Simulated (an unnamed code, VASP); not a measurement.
# Mn (gamma-Mn, layered antiferromagnet) in two plane-wave programs

Aim: how closely do two programs agree when they are given the same cell, functional and k mesh? The cell is taken from a series of runs on this material, whose earlier steps may have relaxed, scaled, displaced or heated it; both programs get it as it stands.

Main program and level: unnamed code; plane waves, with VASP 6.6.1 beside it; PBE0.

This is not the structure that Mn takes at ambient pressure and room temperature (space group No. 217); it is a model or a phase of other conditions.

In doubt: the hybrid run may have settled on a false gap or state, so the values of those runs are not to be relied on.

## Step 1: Set-up

It takes space group I4/mmm (No. 139, tetragonal). Conventional cell: a = 2.575 Å, b = 2.575 Å, c = 3.451 Å, α = 90.00°, β = 90.00°, γ = 90.00°. Mn has 12 Mn at 2.51 to 2.58 Å nearest.

Coordinates:

```cif
data_structure
_symmetry_space_group_name_H-M 'P 1'
_symmetry_Int_Tables_number 1
_cell_length_a 2.5754
_cell_length_b 2.5754
_cell_length_c 3.4510
_cell_angle_alpha 90.000
_cell_angle_beta 90.000
_cell_angle_gamma 90.000
_cell_volume 22.89
loop_
_atom_site_label
_atom_site_type_symbol
_atom_site_fract_x
_atom_site_fract_y
_atom_site_fract_z
_atom_site_occupancy
Mn1 Mn 0.00000 0.00000 0.00000 1
Mn2 Mn 0.50000 0.50000 0.50000 1
```

## Step 2: unnamed code: single point, PBE0

The unnamed code runs on its default PAW (the set named soft_2) files.

With cell and atoms fixed, the geometry can't cause a difference; cores, projectors, grids and the points listed under the comparison can.

Contents of input.yaml:

```yaml
crystal:
  lattice:
    - [2.5754260573, 0.0, 0.0]
    - [0.0, 2.5754260573, 0.0]
    - [0.0, 0.0, 3.4509528258]
  atoms:
    - { symbol: Mn, position: [0.0, 0.0, 0.0], spin: 2.5 }
    - { symbol: Mn, position: [0.5, 0.5, 0.5], spin: -2.5 }
magnetization:
  spin_polarized: true
basis:
  ecutwfc: 420
  xc_grid: 2
hamiltonian:
  xc: pbe0
kpoints:
  mp_grid: { grid: [9, 9, 7] }
scf:
  occupations: { method: fermi_dirac, width: 0.05 }
  max_iter: 150
output:
  forces: true
  stress: true
checkpoint:
  write: "../pbe0.run"
  compress: false
  write_wavefunctions: false
  write_every: 100000
```

The run is started by

```sh
$ dft run input.yaml --threads 4 --pin off --max-ram 5652MiB --backend cpu --events-out ev --progress --plain --runs-dir out
```

Numbers of over 12 decimals in the logs are rounded to 6 here.

The log of the run:

```text
Warning: output.stress: scf.convergence.dr2_threshold = 1e-7 eV (the SCF's general default) is looser than the 2e-10 eV advised for a printed stress (1e-10 eV for each atom of the cell: 2). What an SCF threshold leaves in a stress goes as its square root, and in the free energy as the threshold itself, and one threshold admits the most on a small cell: [figures from the program's tests cut] Set scf.convergence.dr2_threshold to 2e-10 eV or tighter. The threshold is an SCF's pass mark: one that does not reach it within its budget of iterations ends unconverged, or closes short of it on a stop that the run arms, and scf.convergence.dr2_threshold's page says what that costs each kind of run
Warning: output.stress: scf.exx.energy_threshold = 1e-6 eV is looser than the 2e-8 eV advised for a stress under a hybrid functional (1e-8 eV for each atom of the cell: 2). Every SCF of the exchange loop can meet its threshold on dr2 while the loop round them stops early: no threshold on dr2 bounds what that leaves in the stress. Set scf.exx.energy_threshold to 2e-8 eV or tighter. The threshold is the loop's pass mark: a loop that does not reach it within its budget of cycles ends unconverged, and scf.exx.energy_threshold's page has the law
Engine: dft, x86_64-unknown-linux-gnu
Pseudopotentials: kind: paw
Pseudopotential: Mn, paw, valence charge 15, recommended cutoff 420 eV (normal), Mn.paw
Functional definition: PBE0
  parameter a = 0.25
  parameter kappa = 0.804
  parameter beta = 0.066725
  exchange = (1 - a)*pbe_x(kappa = kappa, mu = beta*pi^2/3) + a*exact_x
  correlation = pbe_c(beta = beta)
Crystal: 2 atoms, lattice volume = 22.890 Å³
Basis set: ecut = 420 eV, 447 PW (Γ), exchange–correlation on 36×36×48 points (8 copies of the dense FFT grid, shifted against one another)
Bands: 22, of which v1, the nominal top of the filled ones, is band 15 counted from 1 (14 counted from 0)
Symmetry: 16 space group operations
Space group: P4/mmm (ITA 123), of the structure as read, at distance tolerance 2.8e-5 Å
Magnetic group: BNS 123.350 (UNI 1010), of the structure as read, at distance tolerance 2.8e-5 Å
k-points: 60 of 567
Non-local potential: Mn, projectors of the file, l = 0: 3, l = 1: 2, l = 2: 3, l = 3: 1
PAW form: soft (Blöchl's): semilocal exchange-correlation on the pseudo side does not see the compensation charge
PAW frozen core: Mn, regenerated for the run's functional, and the local potential with it (the file was generated under x = pbe(κ = 0.804, μ = 0.219515), c = pbe(β = 0.066725))
PAW one-centre angular grid: Mn, 590 points (default); XC on 64 Gauss nodes
Initial density: superposition of atomic densities (chi_scale 0.1, normalization cell)
Starting moments: Σ|m| = 5 μB on 2 of 2 sites
Starting magnetic order: antiferromagnet; a translation exchanges its spin sublattices: spin-degenerate at every k-point
Initial wavefunctions: pseudopotential atomic-orbital guess
Functional: x = pbe(κ = 0.804, μ = 0.219515), c = pbe(β = 0.066725), warm-up for x = 0.75 pbe(κ = 0.804, μ = 0.219515) + 0.25 exact, c = pbe(β = 0.066725)
the translation (0.5, 0.5, 0.5) carries every atom to within crystal.symmetry.tolerance of an atom of its element with the starting moment reversed, but both spin channels are solved: under a hybrid functional one channel is solved only on norm-conserving pseudopotentials (hamiltonian.pseudopotentials.kind)
iter 1 solved again at ethr=5.65e-3 eV; its pass at ethr=1.00e-1 eV (dr2=1.69e0 eV) is discarded
SCF iter   1: F=—  HF=-7797.770915 eV  |F-HF|=—  |Δ(HF+E_count)|=         —  Δρ=7.37e-2 (↑7.37e-2 ↓7.37e-2)  dr2=1.65e0  dr2_m=6.13e-1  M=0.000 μB ∫|m|=3.923 μB  β_m=0.30  ethr=5.65e-3  ⟨swp⟩=2.5  Hψ=12902  notcnv=0
preconditioner: auto → none  [metal: Δε(μ)=0.005 eV  Ē_g=7.378 eV  σ=0.050 eV  W_gap=0.03  n_scr=6 (ndim 8)  ℏωp=29.0 eV  f_vac=0.000  D(μ)=3.06/eV (n_scr^D=40)  sad-step TF]
SCF iter   2: F=—  HF=-7797.543266 eV  |F-HF|=—  |Δ(HF+E_count)|=   2.28e-1  Δρ=4.11e-2 (↑4.11e-2 ↓4.10e-2)  dr2=3.78e-1  dr2_m=2.42e-1  M=-0.000 μB ∫|m|=3.981 μB  β_m=0.30  ethr=5.50e-3  ⟨swp⟩=2.1  Hψ=5295  notcnv=0
iter 3 solved again at ethr=5.44e-5 eV; its pass at ethr=1.26e-3 eV (dr2=1.63e-2 eV) is discarded
SCF iter   3: F=—  HF=-7797.527782 eV  |F-HF|=—  |Δ(HF+E_count)|=   1.55e-2  Δρ=2.16e-2 (↑2.16e-2 ↓2.16e-2)  dr2=1.59e-2  dr2_m=8.45e-2  M=0.000 μB ∫|m|=4.041 μB  β_m=0.30  ethr=5.44e-5  ⟨swp⟩=2.6  Hψ=11791  notcnv=0  defer=9
SCF iter   4: F=—  HF=-7797.575077 eV  |F-HF|=—  |Δ(HF+E_count)|=   4.73e-2  Δρ=2.08e-2 (↑2.02e-2 ↓2.08e-2)  dr2=2.35e-2  dr2_m=8.08e-2  M=-0.002 μB ∫|m|=3.967 μB  β_m=0.30  ethr=5.29e-5  ⟨swp⟩=3.2  Hψ=7027  notcnv=0  defer=4
[...]
SCF iter  18: F=—  HF=-7794.814272 eV  |F-HF|=—  |Δ(HF+E_count)|=   1.74e-5  Δρ=3.95e-4 (↑3.95e-4 ↓2.44e-4)  dr2=1.63e-4  dr2_m=1.39e-6  M=0.004 μB ∫|m|=6.865 μB  β_m=0.72  ethr=2.31e-12  ⟨swp⟩=6.0  Hψ=12288  notcnv=0  recentre
SCF iter  19: F=—  HF=-7794.814269 eV  |F-HF|=—  |Δ(HF+E_count)|=   2.69e-6  Δρ=3.85e-4 (↑3.85e-4 ↓2.61e-4)  dr2=1.36e-4  dr2_m=2.82e-6  M=0.003 μB ∫|m|=6.866 μB  β_m=0.49  ethr=2.31e-12  ⟨swp⟩=6.0  Hψ=12736  notcnv=0
[...]
SCF iter  31: F=—  HF=-7794.814752 eV  |F-HF|=—  |Δ(HF+E_count)|=   2.88e-6  Δρ=2.70e-5 (↑2.70e-5 ↓1.71e-5)  dr2=8.17e-7  dr2_m=7.20e-8  M=0.013 μB ∫|m|=6.864 μB  β_m=0.29  ethr=2.31e-12  ⟨swp⟩=5.1  Hψ=9909  notcnv=0
SCF iter  32: F=-7794.814756 eV  HF=-7794.814756 eV  |F-HF|=3.64e-9  |Δ(HF+E_count)|=   4.18e-6  Δρ=1.46e-5 (↑1.46e-5 ↓1.09e-5)  dr2=1.58e-7  dr2_m=2.83e-8  M=0.013 μB ∫|m|=6.864 μB  ethr=2.31e-12  ⟨swp⟩=5.3  Hψ=10897  notcnv=0
SCF 24 stopped early in 32 iterations: F = -7794.814756 eV  dr2 = 1.58e-7
hybrid outer 23: dexx = +2.395e-3 eV, tail = 4.60e-4 eV, Δε = 3.26e-1 eV (about 6.15e-1 eV left of the loop's levels)
Frozen-core exchange: fock
SCF iter   1: F=—  HF=-7794.814768 eV  |F-HF|=—  |Δ(HF+E_count)|=         —  Δρ=3.45e-5 (↑3.45e-5 ↓2.23e-5)  dr2=2.15e-7  dr2_m=1.24e-7  M=0.013 μB ∫|m|=6.865 μB  β_m=0.30  ethr=2.33e-8  ⟨swp⟩=2.9  Hψ=5470  notcnv=0
preconditioner: auto → none  [insulator: Δε(μ)=0.298 eV  Ē_g=10.792 eV  σ=0.050 eV  W_gap=0.89  n_scr=6 (ndim 8)  ℏωp=29.0 eV  f_vac=0.000  D(μ)=0.09/eV (n_scr^D=0)]
SCF iter   2: F=—  HF=-7794.814768 eV  |F-HF|=—  |Δ(HF+E_count)|=   1.75e-7  Δρ=2.20e-5 (↑2.20e-5 ↓1.43e-5)  dr2=1.29e-7  dr2_m=5.18e-8  M=0.013 μB ∫|m|=6.865 μB  β_m=0.56  ethr=3.32e-10  ⟨swp⟩=3.9  Hψ=6116  notcnv=0
SCF iter   3: F=—  HF=-7794.814769 eV  |F-HF|=—  |Δ(HF+E_count)|=   2.91e-7  Δρ=2.68e-5 (↑1.58e-5 ↓2.68e-5)  dr2=4.45e-7  dr2_m=1.61e-8  M=0.013 μB ∫|m|=6.865 μB  β_m=0.44  ethr=1.07e-10  ⟨swp⟩=4.0  Hψ=7051  notcnv=0  recentre
SCF iter   4: F=—  HF=-7794.814769 eV  |F-HF|=—  |Δ(HF+E_count)|=   1.45e-8  Δρ=9.55e-6 (↑9.55e-6 ↓4.03e-6)  dr2=7.84e-8  dr2_m=5.24e-9  M=0.013 μB ∫|m|=6.865 μB  β_m=0.61  ethr=1.07e-10  ⟨swp⟩=4.0  Hψ=6604  notcnv=0
SCF iter   5: F=—  HF=-7794.814769 eV  |F-HF|=—  |Δ(HF+E_count)|=   8.52e-8  Δρ=8.83e-6 (↑8.83e-6 ↓4.31e-6)  dr2=4.51e-8  dr2_m=6.32e-9  M=0.013 μB ∫|m|=6.865 μB  β_m=0.81  ethr=9.64e-11  ⟨swp⟩=3.3  Hψ=5005  notcnv=0  defer=4
SCF iter   6: F=—  HF=-7794.814769 eV  |F-HF|=—  |Δ(HF+E_count)|=   1.99e-7  Δρ=6.39e-6 (↑6.39e-6 ↓4.86e-6)  dr2=1.71e-8  dr2_m=3.02e-9  M=0.013 μB ∫|m|=6.865 μB  β_m=0.75  ethr=3.79e-11  ⟨swp⟩=4.0  Hψ=6107  notcnv=0  defer=3
SCF iter   7: F=-7794.814769 eV  HF=-7794.814769 eV  |F-HF|=2.56e-10  |Δ(HF+E_count)|=   4.30e-8  Δρ=2.74e-6 (↑2.62e-6 ↓2.74e-6)  dr2=1.52e-9  dr2_m=1.24e-9  M=0.013 μB ∫|m|=6.865 μB  ethr=3.29e-11  ⟨swp⟩=4.0  Hψ=5977  notcnv=0  defer=1
SCF 25 converged in 7 iterations: F = -7794.814769 eV  dr2 = 1.52e-9
  Residual-converged pass: ⟨swp⟩=3.0  Hψ=5233  notcnv=0  max |occ|·‖R‖ = 1.6e-6 eV (tolerance 1.6e-6 eV)  dr2=1.52e-9  dr2_m=1.27e-9  dr2_onsite=2.17e-9  max |Δocc| = 3.8e-13
hybrid outer 24: dexx = +3.287e-6 eV, tail = 3.13e-8 eV, Δε = 5.21e-3 eV (about 9.72e-4 eV left of the loop's levels)
at 5 of the mixer's solves, all of them in the SCFs whose states led to this one, it left a direction of its history that read negative out of its fit and stepped the other way along it
The gap between the highest filled level (band 15 at σ=↓ k=12, 19.823 eV) and the lowest unfilled level (band 14 at σ=↓ k=28, 20.172 eV) of the accepted state, 0.349 eV, is smaller than 0.365 eV, by which the exchange kernel's term at q+G=0 lowers a full level on this exchange mesh (bands and k-points counted from 0, the k-points as the SCF solved them, reduced by symmetry). At such a gap a filling with electrons moved from the first level into the second can be self-consistent too, and either filling can be the lower in energy. Where this run has tried the other filling, or left it for this state, further_exchange_loop says how that ended
this state was not tested for a lower state beside it, because the functional holds exact exchange (a hybrid, or Hartree-Fock), whose exchange loop this test does not read (fock_operator); the stability check (scf.self_checks: high) cannot read this state: a pseudopotential is PAW: the check reads norm-conserving sets alone
hybrid SCF converged: 24 outer / 182 inner (+22 warm-up), last move |dexx| = 3.29e-6 eV, tail = 3.13e-8 eV
Magnetization: 0.0132 μB (15.0066 up, 14.9934 down)
Absolute magnetization: 6.8647 μB (∫|ρ↑−ρ↓|, with the PAW one-centre terms)
Spin contamination: 3.1608 ħ² per cell (⟨S²⟩ above its minimum at these occupations)
Per-site moments (μB) at R_I (Å): [(3.267407, 1.034847), (-3.255956, 1.034847)]
Free energy (F): -7794.814769 eV
Frozen-core exchange: fock
Harris-Foulkes:  -7794.814769 eV  (|F-HF|=2.56e-10)
Internal energy: -7794.813617 eV  (E = F + TS)
E sigma→0 (E₀):  -7794.814193 eV
Entropy (-TS):   -0.001152 eV (-0.576 meV/atom)
Fermi energy:    19.987544 eV
--- Per-component energies (eV) ---
  E_band       = -443.195781
  E_kinetic    = 613.766041
  E_local      = -3269.785730  (includes V_loc(G=0)·N_el)
  E_nonlocal   = 486.022426
  E_hartree    = 1358.545628
  E_xc         = -177.746341
  E_vxc        = -227.377849  (∫ρ·V_xc dr)
  E_exx        = -142.387772  (= α·E_x^exact, valence–valence)
  E_paw        = -2510.506396  (= ΣΔE_a)
  E_vpaw       = -478.137511  (= ΣTr[D̂ρ^β])
  E_aug_tail   = -0.000017  (compensation charges beyond the density's cutoff)
  E_ewald      = -4152.324747
  E_core_change = -0.396710  (= ΣΔE_core)
  E_smearing   = -0.001152  (= −TS)
  E_closure    = 0.000001  (closes the sum)
  Σ components = -7794.814769   (vs F -7794.814769, Δ=0.00e0)
--- Forces (eV/Å), atoms counted from 1 ---
  atom   1  Mn    -0.00000000     0.00000000     0.00000000
  atom   2  Mn     0.00000000    -0.00000000     0.00000000
  max |Σ_I F_I| component: 6.11e-30 eV/Å
--- Stress (GPa, compression-positive) ---
       31.699187       0.000000       0.000000
        0.000000      31.699187       0.000000
        0.000000       0.000000      44.842483
  P = ⅓ Tr σ = 36.0803 GPa (360.803 kbar)
--- Band table (eV; the first three rows and the last of 120) ---
  k-point 0 ↑: bands = [... 11 lower, 15.4783, 15.4783, 16.2228, 18.8416, 21.7415, 23.5847, 23.8111]
  k-point 1 ↑: bands = [... 11 lower, 15.5147, 15.5147, 16.2361, 18.6953, 20.7263, 23.3150, 23.5912]
  k-point 2 ↑: bands = [... 11 lower, 15.6015, 15.6015, 16.2664, 18.0644, 18.3468, 22.9936, 23.1242]
  k-point 59 ↓: bands = [... 11 lower, 15.4695, 17.1266, 17.3512, 17.8962, 19.0967, 23.8360, 24.4809]
  guard bands above this table: 4 of the run's 22 bands. The solve was not asked for them (output.publish_guard_bands: true or output.eigenvalues: true publishes all)
```

Run time: 3.6 min. Hardware: 4 threads of Intel Xeon at 2.80GHz (Skylake/Cascade Lake), shared host; peak memory 1.8 GiB.

The run ends at a pressure of 36.08 GPa.

(Continued in part 2 of 2.)

[Lines on the potential files, build, host, timing and source positions are cut from VASP's logs without a mark.]

[Logs are printed without paths, hosts, clocks, repeated set-up lines and the standing remarks that a program may print on its own settings, such as how far it seeks lower states.]

[Hosts, paths, dates, database ids (printed as entryN), source tags and the programs' standing remarks are cut or masked in the printed files.]

[VASP runs that did not converge can be left out without a line of their own.]
